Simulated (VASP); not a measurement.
Consider the following.

```
NiO
1.0
    4.18000     2.09000     2.09000
    2.09000     4.18000     2.09000
    2.09000     2.09000     4.18000
Ni O
2 2
Direct
  0.00000   0.00000   0.00000
  0.50000   0.50000   0.50000
  0.25000   0.25000   0.25000
  0.75000   0.75000   0.75000
```
Starting moments (μB, in the order of the record's atoms Ni Ni O O): 2.0 -2.0 0.0 0.0.

All values below come from PBE GGA, VASP's PBE PAW potentials (set 64) (plane waves; VASP). Run with 400 eV cut-off, 6×6×6 Γ-centred mesh, Fermi-Dirac smearing of 0.020 eV, potentials Ni O.

At this cut-off the stress carries a Pulay error, which pulls relaxed volumes low.

### Question
The ions, cell shape and volume are relaxed. Give the cell that the relaxation ends in.

### Answer

```
NiO
1.0
    4.15179     2.07185     2.07185
    2.07185     4.15179     2.07185
    2.07185     2.07185     4.15179
Ni O
2 2
Direct
  0.00000   0.00000   0.00000
  0.50000   0.50000   0.50000
  0.25000   0.25000   0.25000
  0.75000   0.75000   0.75000
```
Space group Fm-3m (225), at a tolerance of 0.03 Å. The cell ends with 0.00 μB, on the sites 1.33 -1.33 0.00 0.00 μB.

### Question
How do energy and volume change from the first to the last step?

### Answer
The energy (σ→0) changes by -2.4 meV/atom and the volume by -1.7 %, in 5 ionic steps.

```csv
step,E(σ→0) (eV),max force (eV/Å),pressure (GPa),volume (Å³)
1,-23.5162,0.000,-4.42,36.52
2,-23.5161,0.000,4.95,35.20
3,-23.5256,0.000,-0.05,35.85
4,-23.5256,0.000,0.20,35.84
5,-23.5257,0.000,-0.15,35.89
```

The structure is a typed NiO crystal (Fm-3m). This run relaxes it. Symmetry was kept, so distortions that lower it aren't found. The run is one of a series of settings (EDIFFG = -0.01, IBRION = 2, ISIF = 3, NSW = 50 against the base run), some of them coarse on purpose.
